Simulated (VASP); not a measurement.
# Sc2GeO: structure and properties in VASP

Wanted: the relaxed cell of Sc2GeO and its properties. The steps: rough relaxation of the start cell, relaxing cell and atoms (PBE + D3), second relaxation, density, ELF and potential (PBE + D3), band structure (PBE + D3), total and projected DOS (PBE + D3) and bands along the symmetry lines (HSE06). The cell is invented: it takes the structure of a Materials Project entry for Sc2CO (space group 166 there), with some of its atoms replaced by other elements, volume scaled by an estimate. It may not be a known or stable phase.

Method: PBE with D3; plane waves and PAW (Ge_d, Sc_sv, O), in the first sound run; inputs show where later runs differ, in VASP 6.6.1.

**1. Set-up**

Before any relaxation, the start is as follows. It takes space group R-3m (No. 166, trigonal). Conventional cell: a = 3.424 Å, b = 3.424 Å, c = 16.759 Å, α = 90.00°, β = 90.00°, γ = 120.00°. Ge has 6 Sc at 2.39 Å nearest. Nearest to Sc lie 3 Ge at 2.39 Å and 3 O at 2.46 Å. Nearest to O lie 6 Sc at 2.46 Å. It derives from Sc2CO. it takes the structure of a Materials Project entry for Sc2CO (space group 166 there), with some of its atoms replaced by other elements, volume scaled by an estimate. Farther neighbours and most contacts between anions are not listed.

**2. Rough relaxation of the start cell**

The start is only an estimate, so a cheap relaxation brings it near a minimum before any careful run. PBE, the usual starting point, adds the gradient of the density. A dispersion term adds the long-range attraction that semilocal functionals lack. D3 makes the C6 coefficients depend on coordination; zero damping switches the term off at short range.

INCAR reads:

```
SYSTEM = Sc2GeO
PREC = Normal
ENCUT = 520
EDIFF = 1E-05
NELM = 60
ISMEAR = 0
SIGMA = 0.05
LREAL = .FALSE.
ALGO = Fast
GGA = PE
IVDW = 11
NBANDS = 27
LORBIT = 11
LWAVE = .FALSE.
LCHARG = .FALSE.
KPAR = 2
IBRION = 2
NSW = 40
ISIF = 3
EDIFFG = -0.04
```

POSCAR reads:

```
Sc2GeO
1.0
    1.7122140000      0.9885470000      5.5863950000
   -1.7122140000      0.9885470000      5.5863950000
    0.0000000000     -1.9770940000      5.5863950000
Ge Sc O
1 2 1
Direct
    0.5000000000      0.5000000000      0.5000000000
    0.2464140400      0.2464140400      0.2464140400
    0.7535859600      0.7535859600      0.7535859600
    0.0000000000      0.0000000000      0.0000000000
```

KPOINTS reads:

```
Automatic mesh
0
Gamma
6 6 6
0 0 0
```

The projector-augmented-wave data sets are Ge_d, Sc_sv and O (PBE family, release 64).

Launch:

```console
mpirun -np 2 vasp_std
```

Output:

```text
[banner, memory and clock lines left out]
running    2 mpi-ranks, on    1 nodes
[...]
LDA part: xc-table for (Slater+PW92), standard interpolation
 POSCAR, INCAR and KPOINTS ok, starting setup
[...]
entering main loop
       N       E                     dE             d eps       ncg     rms          rms(c)
DAV:   1     0.639584790448E+03    0.63958E+03   -0.20157E+04  1805   0.319E+03
DAV:   2     0.688436643717E+02   -0.57074E+03   -0.56209E+03  1960   0.835E+02
DAV:   3    -0.263336615265E+02   -0.95177E+02   -0.92734E+02  2595   0.272E+02
DAV:   4    -0.312550410412E+02   -0.49214E+01   -0.48954E+01  2437   0.686E+01
[...]
RMM:  13    -0.264713692802E+02    0.61904E-05   -0.95992E-04  2192   0.290E-01    0.156E-02
RMM:  14    -0.264713954400E+02   -0.26160E-04   -0.30558E-04  1875   0.109E-01    0.129E-02
RMM:  15    -0.264714013897E+02   -0.59498E-05   -0.66865E-05  1416   0.663E-02
   1 F= -.27658526E+02 E0= -.27657814E+02  d E =-.276585E+02
[...]
|     The electronic self-consistency was not achieved in the given           |
[... from here on, the cycles between the ionic steps are left out ...]
   2 F= -.28551316E+02 E0= -.28549863E+02  d E =-.892791E+00
[...]
|     The electronic self-consistency was not achieved in the given           |
   3 F= -.29233497E+02 E0= -.29231950E+02  d E =-.157497E+01
   4 F= -.29254947E+02 E0= -.29253721E+02  d E =-.159642E+01
   5 F= -.29564678E+02 E0= -.29563646E+02  d E =-.309731E+00
   6 F= -.29678966E+02 E0= -.29676553E+02  d E =-.424019E+00
   7 F= -.29689997E+02 E0= -.29688010E+02  d E =-.435050E+00
   8 F= -.29902167E+02 E0= -.29898658E+02  d E =-.212170E+00
   9 F= -.29030127E+02 E0= -.29028865E+02  d E =0.659870E+00
  10 F= -.29931698E+02 E0= -.29929906E+02  d E =-.241701E+00
[...]
hard stop encountered!  aborting job ...
[...]
soft stop encountered!  aborting job ...
  11 F= -.30014029E+02 E0= -.30012322E+02  d E =-.341350E-02
 deleting file STOPCAR
```

Wall time 17 min (2 MPI ranks of AMD EPYC 7R43, shared host); peak memory 0.46 GiB.

Lines that name or quote the potential files are left out of all logs, and their timing lines are given in words.

The run was stopped at its time limit, by a STOPCAR file.

By then 10 ionic steps had been finished.

The next step goes on from the cell that it reached.

**3. Relaxing cell and atoms (PBE + D3)**

Properties are meant for the cell that this level of theory prefers, so cell and atoms are relaxed first (ISIF = 3) until forces and stress are small; EDIFFG sets the threshold.

INCAR reads:

```
SYSTEM = Sc2GeO
PREC = Accurate
ENCUT = 520
EDIFF = 1E-06
NELM = 100
ISMEAR = 0
SIGMA = 0.05
LREAL = .FALSE.
ALGO = Normal
GGA = PE
IVDW = 11
NBANDS = 27
LORBIT = 11
LWAVE = .FALSE.
LCHARG = .FALSE.
KPAR = 2
IBRION = 2
NSW = 60
ISIF = 3
EDIFFG = -0.01
```

POSCAR reads:

```
Sc2GeO
1.0
    1.6235919585      0.9373810805      6.6562592193
   -1.6235919585      0.9373810805      6.6562592193
    0.0000000000     -1.8747621611      6.6562592193
Ge Sc O
1 2 1
Direct
    0.5000000000      0.5000000000      0.5000000000
    0.2746921925      0.2746921925      0.2746921925
    0.7253078075      0.7253078075      0.7253078075
    0.0000000000      0.0000000000      0.0000000000
```

KPOINTS reads:

```
Automatic mesh
0
Gamma
8 8 8
0 0 0
```

Launch:

```console
mpirun -np 2 vasp_std
```

Output:

```text
[... set-up lines as in an earlier step ...]
 entering main loop
       N       E                     dE             d eps       ncg     rms          rms(c)
DAV:   1     0.644378458867E+03    0.64438E+03   -0.20059E+04  3645   0.302E+03
DAV:   2     0.671022629972E+02   -0.57728E+03   -0.56819E+03  4038   0.821E+02
DAV:   3    -0.284543282544E+02   -0.95557E+02   -0.93349E+02  5623   0.271E+02
DAV:   4    -0.327415837489E+02   -0.42873E+01   -0.42512E+01  5222   0.571E+01
DAV:   5    -0.328444441807E+02   -0.10286E+00   -0.10247E+00  5892   0.951E+00    0.152E+01
DAV:   6    -0.290617602674E+02    0.37827E+01   -0.21057E+01  5688   0.382E+01    0.633E+00
DAV:   7    -0.289366338258E+02    0.12513E+00   -0.14200E+00  5145   0.111E+01    0.360E+00
DAV:   8    -0.288905256590E+02    0.46108E-01   -0.29405E-01  5065   0.458E+00    0.653E-01
DAV:   9    -0.288846366385E+02    0.58890E-02   -0.76658E-02  5444   0.195E+00    0.405E-01
DAV:  10    -0.288833992217E+02    0.12374E-02   -0.65927E-03  5132   0.646E-01    0.127E-01
DAV:  11    -0.288834638157E+02   -0.64594E-04   -0.53331E-04  5556   0.201E-01    0.361E-02
DAV:  12    -0.288834746515E+02   -0.10836E-04   -0.31470E-05  5564   0.809E-02    0.957E-03
DAV:  13    -0.288834728320E+02    0.18194E-05   -0.11739E-05  4796   0.327E-02    0.258E-03
DAV:  14    -0.288834727819E+02    0.50128E-07   -0.67829E-07  2612   0.854E-03
   1 F= -.29995455E+02 E0= -.29993933E+02  d E =-.299955E+02
 curvature:   0.00 expect dE= 0.000E+00 dE for cont linesearch  0.000E+00
 trial: gam= 0.00000 g(F)=  0.646E-01 g(S)=  0.136E-01 ort = 0.000E+00 (trialstep = 0.100E+01)
 search vector abs. value=  0.782E-01
 bond charge predicted
       N       E                     dE             d eps       ncg     rms          rms(c)
DAV:   1    -0.289795114662E+02   -0.96039E-01   -0.16864E+01  5699   0.794E+01    0.326E+00
DAV:   2    -0.289306630908E+02    0.48848E-01   -0.19109E+00  4685   0.120E+01    0.105E+00
DAV:   3    -0.289114622781E+02    0.19201E-01   -0.96320E-02  5753   0.373E+00    0.568E-01
DAV:   4    -0.289052595995E+02    0.62027E-02   -0.14144E-02  5697   0.147E+00    0.273E-01
DAV:   5    -0.289048849042E+02    0.37470E-03   -0.22660E-03  5497   0.531E-01    0.121E-01
DAV:   6    -0.289047940695E+02    0.90835E-04   -0.33525E-04  5727   0.171E-01    0.354E-02
DAV:   7    -0.289047970750E+02   -0.30056E-05   -0.23357E-05  5043   0.564E-02    0.135E-02
DAV:   8    -0.289047962686E+02    0.80646E-06   -0.67254E-06  4446   0.247E-02
   2 F= -.30051180E+02 E0= -.30050392E+02  d E =-.557257E-01
[...]
3 F= -.30060393E+02 E0= -.30058898E+02  d E =-.649384E-01
[...]
4 F= -.30060716E+02 E0= -.30059058E+02  d E =-.652609E-01
[...]
5 F= -.30066122E+02 E0= -.30064178E+02  d E =-.540632E-02
[...]
6 F= -.30068608E+02 E0= -.30066698E+02  d E =-.789232E-02
[...]
7 F= -.30068607E+02 E0= -.30066699E+02  d E =-.789085E-02
 curvature:  -0.45 expect dE=-0.280E-04 dE for cont linesearch -0.779E-05
 ZBRENT: accuracy reached
 trial: gam=-0.02095 g(F)=  0.113E-04 g(S)=  0.508E-04 ort = 0.695E-03 (trialstep = 0.104E+01)
 search vector abs. value=  0.453E-04
 bond charge predicted
       N       E                     dE             d eps       ncg     rms          rms(c)
DAV:   1    -0.289208462999E+02    0.12322E-03   -0.75951E-03  4048   0.128E+00    0.777E-02
DAV:   2    -0.289207951367E+02    0.51163E-04   -0.52325E-04  5460   0.286E-01    0.472E-02
DAV:   3    -0.289207502447E+02    0.44892E-04   -0.78039E-05  5869   0.105E-01    0.937E-03
DAV:   4    -0.289207500569E+02    0.18781E-06   -0.11418E-05  4648   0.286E-02    0.400E-03
DAV:   5    -0.289207501561E+02   -0.99203E-07   -0.51470E-07  2262   0.991E-03
   8 F= -.30068650E+02 E0= -.30066750E+02  d E =-.431311E-04
 trial-energy change:   -0.000043  1 .order   -0.000040   -0.000050   -0.000031
 step:   2.8361(harm=  2.8361)  dis= 0.00026  next Energy=   -30.068674 (dE=-0.675E-04)
 reached required accuracy - stopping structural energy minimisation
```

It took 23 min on 2 MPI ranks; peak memory 0.87 GiB.

Parts of OUTCAR (step 3):

```text
ion  position               nearest neighbor table
   1  0.500  0.500  0.500-   2 2.86   3 2.86   2 2.86   2 2.86   3 2.86   3 2.86
   2  0.275  0.275  0.275-   4 2.21   4 2.21   4 2.21   1 2.86   1 2.86   1 2.86   3 3.00   3 3.00
                             3 3.00
   3  0.725  0.725  0.725-   4 2.21   4 2.21   4 2.21   1 2.86   1 2.86   1 2.86   2 3.00   2 3.00
                             2 3.00
   4  0.000  0.000  0.000-   3 2.21   2 2.21   3 2.21   3 2.21   2 2.21   2 2.21

  LATTYP: Found a trigonal (rhomboedric) cell.
 ALAT       =     6.9152383135
 COS(alpha) =     0.8897523157

 Subroutine GETGRP returns: Found 12 space group operations
 (whereof 12 operations were pure point group operations)

The static configuration has the point symmetry D_3d.

 Found     65 irreducible k-points:

   k-points           NKPTS =     65   k-points in BZ     NKDIM =     65   number of bands    NBANDS=     27

   dimension x,y,z NGX =    54 NGY =   54 NGZ =   54
   dimension x,y,z NGXF=   108 NGYF=  108 NGZF=  108

   ENCUT  =  520.0 eV  38.22 Ry    6.18 a.u.  12.86 12.86 12.86*2*pi/ulx,y,z

   NELECT =      42.0000    total number of electrons

 k-points in reciprocal lattice and weights: Automatic mesh
   0.00000000  0.00000000  0.00000000       0.002
   0.12500000  0.00000000  0.00000000       0.012
   0.25000000  0.00000000  0.00000000       0.012
   0.37500000  0.00000000 -0.00000000       0.012
   0.50000000  0.00000000  0.00000000       0.006
   0.12500000  0.12500000  0.00000000       0.012
   0.25000000  0.12500000 -0.00000000       0.023
   0.37500000  0.12500000  0.00000000       0.023
   0.50000000  0.12500000  0.00000000       0.023
[...]
-0.37500000  0.50000000  0.37500000       0.012
   0.50000000  0.50000000  0.50000000       0.002

 Edisp (eV)   -1.14764

 average (electrostatic) potential at core
       1 -72.0795       2 -44.1745       3 -44.1745       4 -70.7471

 E-fermi :   7.1212

 k-point     1 :       0.0000    0.0000    0.0000
  band No.  band energies     occupation
    ...
     16      -0.3905      2.00000
     17       0.9790      2.00000
     18       0.9790      2.00000
     19       4.2102      2.00000
     20       6.5722      2.00000
     21       7.9637      0.00000
     22       7.9637      0.00000
     23       8.2621      0.00000
     24       8.8070      0.00000
     25       8.9975      0.00000
    ...

 k-point     2 :       0.1250    0.0000    0.0000
  band No.  band energies     occupation
    ...
     16      -0.1780      2.00000
     17       0.7759      2.00000
     18       0.9695      2.00000
     19       4.1262      2.00000
     20       6.8394      2.00000
     21       7.2809      0.00001
     22       8.0399      0.00000
     23       8.1111      0.00000
     24       8.5554      0.00000
     25       8.7972      0.00000
    ...

 k-point     3 :       0.2500    0.0000    0.0000
  band No.  band energies     occupation
    ...
     17       0.4214      2.00000
     18       0.9352      2.00000
     19       4.1611      2.00000
     20       5.8958      2.00000
     21       6.5512      2.00000
     22       7.9031      0.00000
     23       8.0346      0.00000
     24       8.2614      0.00000
     25       9.2720      0.00000
     26       9.4386      0.00000
    ...

 Edisp (eV)   -1.14790

  Total      -0.01972    -0.01972     0.02668     0.00000    -0.00000     0.00000
  in kB      -0.53166    -0.53166     0.71942     0.00000    -0.00000     0.00000
  external pressure =       -0.11 kB  Pullay stress =        0.00 kB

  energy-cutoff  :      520.00
  volume of cell :       59.41
      direct lattice vectors                 reciprocal lattice vectors
     1.611371586  0.930325649  6.605415194     0.310294661  0.179148739  0.050463646
    -1.611371586  0.930325649  6.605415194    -0.310294661  0.179148739  0.050463646
     0.000000000 -1.860651299  6.605415194     0.000000000 -0.358297477  0.050463646

 POSITION                                       TOTAL-FORCE (eV/Angst)
 -----------------------------------------------------------------------------------
      0.00000     -0.00000      9.90812         0.000000      0.000000      0.000000
      0.00000     -0.00000      5.36498         0.000000      0.000000     -0.009440
      0.00000     -0.00000     14.45127         0.000000     -0.000000      0.009440
     -0.00000     -0.00000      0.00000        -0.000000      0.000000     -0.000000
 -----------------------------------------------------------------------------------
    total drift:                                0.000000     -0.000000     -0.000000

  FREE ENERGIE OF THE ION-ELECTRON SYSTEM (eV)
  ---------------------------------------------------
  free  energy   TOTEN  =       -30.0686496497 eV

  energy  without entropy=      -30.0648494902  energy(sigma->0) =      -30.06674957

 reached required accuracy - stopping structural energy minimisation

 total charge
# of ion       s       p       d       tot
------------------------------------------
    1        1.172   1.223  10.004  12.399
    2        2.184   6.168   1.236   9.588
    3        2.184   6.168   1.236   9.588
    4        1.556   3.464   0.000   5.019
--------------------------------------------------
tot          7.095  17.024  12.477  36.595

[... 3 further parts left out ...]
```

The run keeps the 12 symmetry operations of its start, so it cannot find a distortion of lower symmetry.

The steps of the relaxation:

| step | energy less that of the first step (eV) | largest force (eV/Å) | pressure (GPa) | volume (Å³) |
| --- | --- | --- | --- | --- |
| 1 | 0.0000 | 0.8183 | -1.60 | 60.78 |
| 2 | -0.0557 | 0.4445 | 0.53 | 59.45 |
| 3 | -0.0649 | 0.2446 | 1.67 | 58.79 |
| 4 | -0.0653 | 0.2049 | 1.88 | 58.64 |
| 5 | -0.0707 | 0.0998 | -1.21 | 59.90 |
| 6 | -0.0732 | 0.0072 | -0.11 | 59.44 |
| 7 | -0.0732 | 0.0108 | 0.01 | 59.43 |
| 8 | -0.0732 | 0.0094 | -0.01 | 59.41 |

| conventional cell, symmetrised | before | after | change |
| --- | --- | --- | --- |
| a (Å) | 3.247 | 3.223 | -0.8 % |
| b (Å) | 3.247 | 3.223 | -0.8 % |
| c (Å) | 19.969 | 19.816 | -0.8 % |
| volume (Å³/atom) | 15.20 | 14.85 | -2.3 % |

The atoms that moved most (Å, as changes of fractional coordinates times the final cell):

| atom | dx | dy | dz | length |
| --- | --- | --- | --- | --- |
| Sc2 | 0.000 | 0.000 | -0.078 | 0.078 |
| Sc3 | 0.000 | 0.000 | 0.078 | 0.078 |

Final coordinates:

```
Ge Sc O
1.0
     1.61137    0.93033    6.60542
    -1.61137    0.93033    6.60542
     0.00000   -1.86065    6.60542
Ge Sc O
1 2 1
Cartesian
  0.0000 0.0000 9.9081
  0.0000 0.0000 5.3650
  0.0000 0.0000 14.4513
  0.0000 0.0000 0.0000
```

This step gave:

| Quantity | Value |
| --- | --- |
| electrons | 42 |
| bands | 27 |
| irreducible k-points | 65 |
| symmetry operations | 12 |
| free energy (TOTEN) | -30.07 eV |
| energy at zero smearing | -30.07 eV |
| Fermi energy | 7.121 eV |
| pressure | -0.01146 GPa |
| metallic | yes |
| SCF cycles over all ionic steps | 60 |

It ends with a largest force of 0.009 eV/Å and a pressure of -0.01 GPa.

[end of part 1 of 4]

[Lines on the potential files, build, host, timing and source positions are cut from VASP's logs without a mark.]

[Logs are printed without paths, hosts, clocks, repeated set-up lines and the standing remarks that a program may print on its own settings, such as how far it seeks lower states.]

[Hosts, paths, dates, database ids (printed as entryN), source tags and the programs' standing remarks are cut or masked in the printed files.]

[A measured line is paired with the nearest computed mode of its activity, which favours agreement.]

[In band tables of VASP the shares of atoms and orbitals are scaled to a sum of 1 inside the atoms' spheres.]
